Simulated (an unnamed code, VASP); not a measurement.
# ZrSe2 (1T-ZrSe2 4 layers, AA) in two plane-wave programs, part 2 of 2

Aim: how closely do two programs agree when they are given the same cell, functional and k mesh? The cell is taken from a series of runs on this material, whose earlier steps may have relaxed, scaled, displaced or heated it; both programs get it as it stands.

VASP 6.6.1 and the unnamed code.

So far: The structure; the unnamed code: single point, PBE, spin-orbit coupling.

## (3) VASP: single point, PBE, spin-orbit coupling

Level of this step: PBE, spin-orbit coupling; plane waves and PAW (Se, Zr_sv) (VASP).

The same cell, functional, mesh and smearing now go to VASP, with its own data sets.

Lines of VASP's logs that name or quote its potential files are left out.

The input, INCAR:

```
SYSTEM = ZrSe2
PREC = Accurate
ENCUT = 400
EDIFF = 1E-06
NELM = 200
ISMEAR = -1
SIGMA = 0.02585
LREAL = .FALSE.
ALGO = Normal
GGA = PE
LNONCOLLINEAR = .TRUE.
MAGMOM = 0 0 0 0 0 0 0 0 0 0 0 0 0 0 0 0 0 0 0 0 0 0 0 0 0 0 0 0 0 0 0 0 0 0 0 0
NBANDS = 120
GGA_COMPAT = .FALSE.
LASPH = .TRUE.
LSORBIT = .TRUE.
LMAXMIX = 4
LORBIT = 11
LWAVE = .FALSE.
LCHARG = .FALSE.
ISIF = 2
LDIPOL = .TRUE.
IDIPOL = 3
DIPOL = 0.5 0.5 0.5
LVHAR = .TRUE.
NELMDL = -8
```

The input, POSCAR:

```
ZrSe2
1.0
    3.7402117576      0.0000000000      0.0000000000
   -1.8701058788      3.2391183976      0.0000000000
    0.0000000000      0.0000000000     39.3270304440
Se Zr
8 4
Direct
    0.6666666667      0.3333333333      0.2288502310
    0.3333333333      0.6666666667      0.3101549345
    0.6666666667      0.3333333333      0.3826654896
    0.3333333333      0.6666666667      0.4638548886
    0.6666666667      0.3333333333      0.5361451114
    0.3333333333      0.6666666667      0.6173345104
    0.6666666667      0.3333333333      0.6898450655
    0.3333333333      0.6666666667      0.7711497690
    0.0000000000      0.0000000000      0.2695571450
    0.0000000000      0.0000000000      0.4232639599
    0.0000000000      0.0000000000      0.5767360401
    0.0000000000      0.0000000000      0.7304428550
```

The input, KPOINTS:

```
Automatic mesh
0
Gamma
12 12 1
0 0 0
```

PAW data sets: Se and Zr_sv (PBE family, release 64).

Command:

```bash
$ export OMP_NUM_THREADS=3
$ mpirun -np 1 vasp_ncl
```

Numbers of over 12 decimals in the logs are rounded to 6 here.

Output:

```text
[banner, memory and clock lines left out]
running    1 mpi-ranks, on    1 nodes
 distrk:  each k-point on    1 cores,    1 groups
 distr:  one band on    1 cores,    1 groups
 Offloading initialized ...    1 GPUs detected
 POSCAR found type information on POSCAR SeZr
 POSCAR found :  2 types and      12 ions
 LDA part: xc-table for (Slater+PW92), standard interpolation
 POSCAR, INCAR and KPOINTS ok, starting setup
 FFT: planning ... GRIDC
 FFT: planning ... GRID_SOFT
 FFT: planning ... GRID
 WAVECAR not read
 entering main loop
       N       E                     dE             d eps       ncg     rms          rms(c)
DAV:   1     0.776861334600E+03    0.77686E+03   -0.38499E+04  5192   0.113E+03
DAV:   2     0.538680644683E+01   -0.77147E+03   -0.74817E+03  5568   0.319E+02
DAV:   3    -0.748439489962E+02   -0.80231E+02   -0.78800E+02  5768   0.881E+01
DAV:   4    -0.835586680971E+02   -0.87147E+01   -0.86886E+01  7928   0.260E+01
DAV:   5    -0.847487887905E+02   -0.11901E+01   -0.11898E+01  6824   0.624E+00
DAV:   6    -0.847669287338E+02   -0.18140E-01   -0.18138E-01  7032   0.129E+00
DAV:   7    -0.847677015990E+02   -0.77287E-03   -0.77283E-03  6560   0.229E-01
DAV:   8    -0.847677438706E+02   -0.42272E-04   -0.42271E-04  6536   0.554E-02    0.277E+01
DAV:   9    -0.788118030938E+02    0.59559E+01   -0.22846E+01  4944   0.152E+01    0.116E+01
DAV:  10    -0.785726775968E+02    0.23913E+00   -0.29876E+00  5312   0.524E+00    0.379E+00
DAV:  11    -0.786171776183E+02   -0.44500E-01   -0.53573E-01  5984   0.189E+00    0.167E+00
DAV:  12    -0.786187061482E+02   -0.15285E-02   -0.33265E-02  5784   0.761E-01    0.750E-01
DAV:  13    -0.786184379346E+02    0.26821E-03   -0.76257E-03  5752   0.417E-01    0.236E-01
DAV:  14    -0.786181882195E+02    0.24972E-03   -0.70852E-04  5912   0.931E-02    0.773E-02
[...]
DAV:  23    -0.786185067276E+02   -0.81687E-05   -0.16967E-07  2616   0.119E-03    0.111E-03
DAV:  24    -0.786185181472E+02   -0.11420E-04   -0.36884E-07  2864   0.112E-03    0.414E-04
DAV:  25    -0.786185207051E+02   -0.25578E-05   -0.37210E-07  3000   0.907E-04    0.374E-04
DAV:  26    -0.786185225808E+02   -0.18758E-05   -0.32252E-08  2408   0.444E-04    0.307E-04
DAV:  27    -0.786185276770E+02   -0.50961E-05   -0.17561E-07  2704   0.689E-04    0.209E-04
DAV:  28    -0.786185288631E+02   -0.11861E-05   -0.30759E-08  2408   0.375E-04    0.163E-04
DAV:  29    -0.786185300433E+02   -0.11802E-05   -0.29838E-08  2400   0.315E-04    0.620E-05
DAV:  30    -0.786185309773E+02   -0.93401E-06   -0.32680E-08  2448   0.286E-04
   1 F= -.78618531E+02 E0= -.78617892E+02  d E =-.127817E-02  mag=    -0.0000     0.0000    -0.0000
```

From OUTCAR (step 3):

```text
ion  position               nearest neighbor table
   1  0.667  0.333  0.229-   9 2.69   9 2.69   9 2.69
   2  0.333  0.667  0.310-   9 2.69   9 2.69   9 2.69
   3  0.667  0.333  0.383-  10 2.69  10 2.69  10 2.69
   4  0.333  0.667  0.464-  10 2.69  10 2.69  10 2.69
   5  0.667  0.333  0.536-  11 2.69  11 2.69  11 2.69
   6  0.333  0.667  0.617-  11 2.69  11 2.69  11 2.69
   7  0.667  0.333  0.690-  12 2.69  12 2.69  12 2.69
   8  0.333  0.667  0.771-  12 2.69  12 2.69  12 2.69
   9  0.000  0.000  0.270-   2 2.69   2 2.69   2 2.69   1 2.69   1 2.69   1 2.69
  10  0.000  0.000  0.423-   4 2.69   4 2.69   4 2.69   3 2.69   3 2.69   3 2.69
  11  0.000  0.000  0.577-   5 2.69   5 2.69   5 2.69   6 2.69   6 2.69   6 2.69
  12  0.000  0.000  0.730-   7 2.69   7 2.69   7 2.69   8 2.69   8 2.69   8 2.69

  LATTYP: Found a hexagonal cell.
 ALAT       =     3.7402117576
 C/A-ratio  =    10.5146534455

 Subroutine GETGRP returns: Found 12 space group operations
 (whereof 12 operations were pure point group operations)

The static configuration has the point symmetry D_3d.

 Found     19 irreducible k-points:

   k-points           NKPTS =     19   k-points in BZ     NKDIM =     19   number of bands    NBANDS=    120

   dimension x,y,z NGX =    24 NGY =   24 NGZ =  270
   dimension x,y,z NGXF=    48 NGYF=   48 NGZF=  540

   ENCUT  =  400.0 eV  29.40 Ry    5.42 a.u.   6.10  6.10 64.13*2*pi/ulx,y,z

   NELECT =      96.0000    total number of electrons

 k-points in reciprocal lattice and weights: Automatic mesh
   0.00000000  0.00000000  0.00000000       0.007
   0.08333333  0.00000000  0.00000000       0.042
   0.16666667  0.00000000  0.00000000       0.042
   0.25000000  0.00000000  0.00000000       0.042
   0.33333333  0.00000000  0.00000000       0.042
   0.41666667  0.00000000  0.00000000       0.042
   0.50000000  0.00000000  0.00000000       0.021
   0.08333333  0.08333333  0.00000000       0.042
   0.16666667  0.08333333  0.00000000       0.083
[...]
0.33333333  0.25000000  0.00000000       0.083
   0.33333333  0.33333333  0.00000000       0.014

 dipolmoment           0.000000      0.000000      0.000000 electrons x Angstroem

 average (electrostatic) potential at core
       1 -56.7725       2 -56.8653       3 -56.8650       4 -56.8680       5 -56.8680
       6 -56.8650       7 -56.8653       8 -56.7725       9 -83.5427      10 -83.5329
      11 -83.5329      12 -83.5427

 E-fermi :   1.0314

 k-point     1 :       0.0000    0.0000    0.0000
  band No.  band energies     occupation
    ...
     90       0.8993      0.99400
     91       0.9121      0.99019
     92       0.9121      0.99019
     93       0.9899      0.83248
     94       0.9899      0.83248
     95       1.0363      0.45270
     96       1.0363      0.45270
     97       1.9036      0.00000
     98       1.9036      0.00000
     99       1.9084      0.00000
    ...

 k-point     2 :       0.0833    0.0000    0.0000
  band No.  band energies     occupation
    ...
     92       0.5964      1.00000
     93       0.6433      1.00000
     94       0.6433      1.00000
     95       0.8023      0.99986
     96       0.8023      0.99986
     97       1.9675      0.00000
     98       1.9675      0.00000
     99       1.9840      0.00000
    100       1.9840      0.00000
    101       1.9955      0.00000
    ...

 k-point     3 :       0.1667    0.0000    0.0000
  band No.  band energies     occupation
    ...
     92       0.1747      1.00000
     93       0.3373      1.00000
     94       0.3373      1.00000
     95       0.6036      1.00000
     96       0.6036      1.00000
     97       1.8219      0.00000
     98       1.8219      0.00000
     99       1.8491      0.00000
    100       1.8491      0.00000
    101       1.8558      0.00000
    ...

  Total        4.6329210      4.6329210      4.2216470      0.0000000      0.0000000      0.0000000
  in kB       15.5794209     15.5794209     14.1964035      0.0000000      0.0000000      0.0000000
  external PRESSURE =      15.1184151 kB  Pullay stress =       0.0000000 kB

  energy-cutoff  :      400.00
  volume of cell :      476.45
      direct lattice vectors                 reciprocal lattice vectors
     3.740211758  0.000000000  0.000000000     0.267364541  0.154362990 -0.000000000
    -1.870105879  3.239118398  0.000000000     0.000000000  0.308725979  0.000000000
     0.000000000  0.000000000 39.327030444     0.000000000 -0.000000000  0.025427803

 POSITION                                       TOTAL-FORCE (eV/Angst)
 -----------------------------------------------------------------------------------
      1.87011      1.07971      9.00000         0.000000      0.000000     -0.127300
     -0.00000      2.15941     12.19747        -0.000000      0.000000     -0.006518
      1.87011      1.07971     15.04910        -0.000000      0.000000     -0.015781
     -0.00000      2.15941     18.24204        -0.000000     -0.000000      0.011210
      1.87011      1.07971     21.08500         0.000000      0.000000     -0.011210
     -0.00000      2.15941     24.27793        -0.000000      0.000000      0.015781
      1.87011      1.07971     27.12956         0.000000      0.000000      0.006518
     -0.00000      2.15941     30.32703        -0.000000     -0.000000      0.127300
      0.00000      0.00000     10.60088         0.000000     -0.000000     -0.080798
      0.00000      0.00000     16.64571        -0.000000     -0.000000     -0.001008
      0.00000      0.00000     22.68132        -0.000000      0.000000      0.001008
      0.00000      0.00000     28.72615        -0.000000      0.000000      0.080798
 -----------------------------------------------------------------------------------
    total drift:                                0.000000      0.000000     -0.000000

  FREE ENERGIE OF THE ION-ELECTRON SYSTEM (eV)
  ---------------------------------------------------
  free  energy   TOTEN  =       -78.6185309773 eV

  energy  without entropy=      -78.6172528069  energy(sigma->0) =      -78.61789189

 vacuum level on the upper side and lower side of the slab         6.344         6.344

 Spin-Orbit-Coupling matrix elements
 Ion:    1  E_soc:     -0.0398604
 Ion:    2  E_soc:     -0.0398546
 Ion:    3  E_soc:     -0.0399033
 Ion:    4  E_soc:     -0.0399073
 Ion:    5  E_soc:     -0.0399073
 Ion:    6  E_soc:     -0.0399033
 Ion:    7  E_soc:     -0.0398546
 Ion:    8  E_soc:     -0.0398604
 Ion:    9  E_soc:     -0.1417436
 Ion:   10  E_soc:     -0.1418452
 Ion:   11  E_soc:     -0.1418452
 Ion:   12  E_soc:     -0.1417436

 total charge
# of ion       s       p       d       tot
------------------------------------------
    1        1.463   2.401   0.028   3.892
    2        1.465   2.399   0.030   3.894
    3        1.465   2.398   0.030   3.894
    4        1.465   2.398   0.030   3.894
    5        1.465   2.398   0.030   3.894
    6        1.465   2.398   0.030   3.894
    7        1.465   2.399   0.030   3.894
    8        1.463   2.401   0.028   3.892
    9        2.169   6.011   1.475   9.656
   10        2.169   6.010   1.483   9.662
   11        2.169   6.010   1.483   9.662
   12        2.169   6.011   1.475   9.656
--------------------------------------------------
tot         20.393  43.236   6.154  69.783

 magnetization (x)
# of ion       s       p       d       tot
------------------------------------------
    1       -0.000  -0.000   0.000  -0.000
    2        0.000  -0.000  -0.000  -0.000
    3        0.000  -0.000  -0.000  -0.000
    4        0.000   0.000   0.000   0.000
    5        0.000   0.000   0.000   0.000
    6        0.000  -0.000  -0.000  -0.000
    7        0.000  -0.000   0.000  -0.000
    8       -0.000  -0.000   0.000  -0.000
    9        0.000   0.000  -0.000  -0.000
   10        0.000  -0.000   0.000   0.000
   11        0.000  -0.000   0.000   0.000
   12        0.000   0.000  -0.000  -0.000
--------------------------------------------------
tot         -0.000  -0.000  -0.000  -0.000

 magnetization (y)
# of ion       s       p       d       tot
------------------------------------------
    1        0.000   0.000   0.000   0.000
    2       -0.000   0.000  -0.000  -0.000
    3        0.000   0.000   0.000   0.000
    4       -0.000   0.000   0.000  -0.000
    5       -0.000   0.000   0.000  -0.000
    6        0.000   0.000   0.000   0.000
    7       -0.000   0.000   0.000  -0.000
    8        0.000   0.000   0.000   0.000
    9        0.000   0.000   0.000   0.000
   10       -0.000   0.000   0.000  -0.000
   11       -0.000   0.000   0.000  -0.000
   12        0.000  -0.000   0.000  -0.000
--------------------------------------------------
tot         -0.000   0.000  -0.000  -0.000

 magnetization (z)
# of ion       s       p       d       tot
------------------------------------------
    1        0.000   0.000   0.000   0.000
    2        0.000   0.000   0.000   0.000
    3        0.000   0.000   0.000   0.000
    4        0.000   0.000   0.000   0.000
    5        0.000   0.000   0.000   0.000
    6        0.000   0.000   0.000   0.000
    7        0.000   0.000   0.000   0.000
    8        0.000   0.000   0.000   0.000
    9        0.000   0.000   0.000   0.000
   10        0.000   0.000   0.000   0.000
   11        0.000   0.000   0.000   0.000
   12        0.000   0.000   0.000   0.000
--------------------------------------------------
tot          0.000   0.000   0.000   0.000

[... 3 further parts left out ...]
```

## (4) Side by side

Known differences besides the potentials themselves: spin-orbit coupling enters by fully relativistic files in the unnamed code and inside the spheres in VASP; the data sets hold 176 valence electrons in the unnamed code (on its fully relativistic PAW (standard-fr) files) and 96 in VASP; the cutoff is 420 eV in the unnamed code and 400 eV in VASP. Total energies have different zeros and are not compared.

Both answers:

```csv
quantity,unnamed code,VASP,difference
"work function, lower of the two faces (eV)",5.31,5.31,0.00
"work function, higher of the two faces (eV)",5.31,5.31,0.00
```

Our record labels this cell a metal in VASP alone; each run is judged by its own test, so with a small gap or wide smearing the label says little about the levels. Where the cell holds vacuum, a pressure given here is an average over it and none of the material.

## (5) Outcome

| Property | Result |
| --- | --- |
| difference in work function, lower of the two faces (single point, PBE, spin-orbit coupling) | -2.1e-4 eV |

In words: The difference in work function, lower of the two faces is -2.1e-4 eV (single point, PBE, spin-orbit coupling). The data sets hold unlike numbers of valence electrons (176 in the unnamed code and 96 in VASP), so part of the differences may come from the potentials. Such differences can come from data sets, numerical settings and the points named under the comparisons, not from the functional's error against experiment.

[Lines on the potential files, build, host, timing and source positions are cut from VASP's logs without a mark.]

[Logs are printed without paths, hosts, clocks, repeated set-up lines and the standing remarks that a program may print on its own settings, such as how far it seeks lower states.]

[Hosts, paths, dates, database ids (printed as entryN), source tags and the programs' standing remarks are cut or masked in the printed files.]

[VASP runs that did not converge can be left out without a line of their own.]
